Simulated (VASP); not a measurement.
Method: vdW-DF2, VASP's PBE PAW potentials (set 64) (plane waves; VASP).

VASP input:

### KPOINTS
```
Automatic mesh
0
Gamma
6 6 3
0 0 0
```

### POSCAR
```
PbI2
1
    2.3683025397    -4.1020205070     0.0000000000
    2.3683025397     4.1020205070     0.0000000000
    0.0000000000     0.0000000000     7.0912269048
Pb I
1 2
Direct
  0.0000000000   0.0000000000   0.0000000000
  0.3333330000   0.6666670000   0.2681670628
  0.6666670000   0.3333330000   0.7318329372
```

INCAR:
```
AGGAC = 0.0
SYSTEM = PbI2
ISIF = 4   ! ions and shape, fixed volume
ENCUT = 520
SIGMA = 0.05
IBRION = 2   ! conjugate gradients
LUSE_VDW = .TRUE.
PREC = Accurate
LWAVE = .FALSE.
LREAL = .FALSE.   ! projection in real space or not
GGA = ML
NSW = 30
LMAXMIX = 4   ! l cut-off of mixed one-centre charges
ZAB_VDW = -1.8867
LCHARG = .FALSE.
ALGO = Normal   ! blocked Davidson
ISMEAR = 0   ! Gaussian
NELM = 100   ! most electronic steps
EDIFFG = -0.01   ! ionic stop
EDIFF = 1E-7
LASPH = .TRUE.   ! aspherical one-centre terms
```

POTCAR, in this order: Pb_d I (PBE.64 set). Program: vasp_std.

What VASP printed:

### OSZICAR
```
       N       E                     dE             d eps       ncg     rms          rms(c)
DAV:   1     0.241032442164E+03    0.24103E+03   -0.11733E+04   612   0.135E+03
DAV:   2     0.203055553960E+02   -0.22073E+03   -0.21560E+03   724   0.321E+02
DAV:   3    -0.943647294655E+00   -0.21249E+02   -0.21057E+02   752   0.110E+02
DAV:   4    -0.180571032455E+01   -0.86206E+00   -0.85942E+00   788   0.271E+01
DAV:   5    -0.183154049089E+01   -0.25830E-01   -0.25828E-01   796   0.381E+00    0.282E+00
DAV:   6    -0.148349940062E+01    0.34804E+00   -0.95694E-01   742   0.670E+00    0.193E+00
DAV:   7    -0.147079491831E+01    0.12704E-01   -0.24252E-01   754   0.263E+00    0.108E+00
DAV:   8    -0.147224404566E+01   -0.14491E-02   -0.29018E-02   652   0.151E+00    0.206E-01
DAV:   9    -0.147183288175E+01    0.41116E-03   -0.80220E-03   674   0.603E-01    0.710E-02
DAV:  10    -0.147190224980E+01   -0.69368E-04   -0.74262E-04   642   0.231E-01    0.408E-02
DAV:  11    -0.147194686626E+01   -0.44616E-04   -0.12336E-04   660   0.950E-02    0.728E-03
DAV:  12    -0.147194541664E+01    0.14496E-05   -0.19549E-05   782   0.283E-02    0.433E-03
DAV:  13    -0.147194504047E+01    0.37617E-06   -0.27927E-06   640   0.117E-02    0.346E-03
DAV:  14    -0.147194503728E+01    0.31846E-08   -0.33677E-07   616   0.457E-03
   1 F= -.14719450E+01 E0= -.14719450E+01  d E =-.147195E+01
       N       E                     dE             d eps       ncg     rms          rms(c)
DAV:   1    -0.147290286104E+01   -0.95782E-03   -0.45001E-02   652   0.110E+00    0.600E-02
DAV:   2    -0.147304721400E+01   -0.14435E-03   -0.20207E-03   652   0.306E-01    0.290E-02
DAV:   3    -0.147303450536E+01    0.12709E-04   -0.41613E-05   748   0.645E-02    0.217E-02
DAV:   4    -0.147302440949E+01    0.10096E-04   -0.11235E-05   762   0.438E-02    0.443E-03
DAV:   5    -0.147302382714E+01    0.58234E-06   -0.29394E-06   894   0.159E-02    0.431E-03
DAV:   6    -0.147302382487E+01    0.22687E-08   -0.87474E-08   352   0.276E-03
   2 F= -.14730238E+01 E0= -.14730238E+01  d E =-.107879E-02
       N       E                     dE             d eps       ncg     rms          rms(c)
DAV:   1    -0.147371622919E+01   -0.69240E-03   -0.40522E-01   648   0.331E+00    0.178E-01
DAV:   2    -0.147503451948E+01   -0.13183E-02   -0.18322E-02   646   0.898E-01    0.880E-02
DAV:   3    -0.147492343007E+01    0.11109E-03   -0.37716E-04   758   0.190E-01    0.663E-02
DAV:   4    -0.147483716274E+01    0.86267E-04   -0.98640E-05   704   0.123E-01    0.140E-02
DAV:   5    -0.147483328378E+01    0.38790E-05   -0.28202E-05   892   0.487E-02    0.129E-02
DAV:   6    -0.147483329439E+01   -0.10605E-07   -0.88168E-07   646   0.860E-03
   3 F= -.14748333E+01 E0= -.14748333E+01  d E =-.288826E-02
       N       E                     dE             d eps       ncg     rms          rms(c)
DAV:   1    -0.147482985370E+01    0.34301E-05   -0.47022E-02   644   0.113E+00    0.591E-02
DAV:   2    -0.147498291088E+01   -0.15306E-03   -0.21131E-03   648   0.312E-01    0.303E-02
DAV:   3    -0.147497032914E+01    0.12582E-04   -0.42985E-05   756   0.649E-02    0.232E-02
DAV:   4    -0.147495977036E+01    0.10559E-04   -0.11703E-05   718   0.443E-02    0.476E-03
DAV:   5    -0.147495918843E+01    0.58192E-06   -0.32719E-06   888   0.164E-02    0.448E-03
DAV:   6    -0.147495918597E+01    0.24593E-08   -0.88644E-08   352   0.289E-03
   4 F= -.14749592E+01 E0= -.14749592E+01  d E =-.301415E-02
```

File OUTCAR:
```
------------------------ aborting loop because EDIFF is reached ----------------------------------------
  FORCE on cell =-STRESS in cart. coord.  units (eV):
  Direction    XX          YY          ZZ          XY          YZ          ZX
  --------------------------------------------------------------------------------------
  Total        0.4425645      0.4425646      0.3997932     -0.0000000      0.0000000     -0.0000000
  in kB        5.1463675      5.1463680      4.6490005     -0.0000000      0.0000000     -0.0000000
  external PRESSURE =       4.9805787 kB  Pullay stress =       0.0000000 kB
  volume of cell :      137.78
      direct lattice vectors                 reciprocal lattice vectors
     2.364807943 -4.095967706 -0.000000000     0.211433661 -0.122071275  0.000000000
     2.364807943  4.095967706 -0.000000000     0.211433661  0.122071275  0.000000000
     0.000000000  0.000000000  7.112200491     0.000000000  0.000000000  0.140603460
  FREE ENERGIE OF THE ION-ELECTRON SYSTEM (eV)
  ---------------------------------------------------
  free  energy   TOTEN  =        -1.4749591860 eV

  energy  without entropy=       -1.4749591860  energy(sigma->0) =       -1.47495919

 reached required accuracy - stopping structural energy minimisation
```
(Selected blocks of OUTCAR.)

CONTCAR:
```
PbI2
   1.00000000000000
     2.3648079428842457   -4.0959677056723969   -0.0000000000000000
     2.3648079428842457    4.0959677056723969   -0.0000000000000000
     0.0000000000000000    0.0000000000000000    7.1122004910693395
  Pb              I
     1     2
Direct
     1.0000000000000000    0.0000000000000000    0.0000000000000000
     0.3333330000000032    0.6666669999999968    0.2719190974781473
     0.6666669999999968    0.3333330000000032    0.7280809025218528
```

The compound is PbI2 in the 1T layered structure. This cell is one point of a volume scan, at 0.97 of the reference volume. Symmetry was kept, so distortions that lower it aren't found.
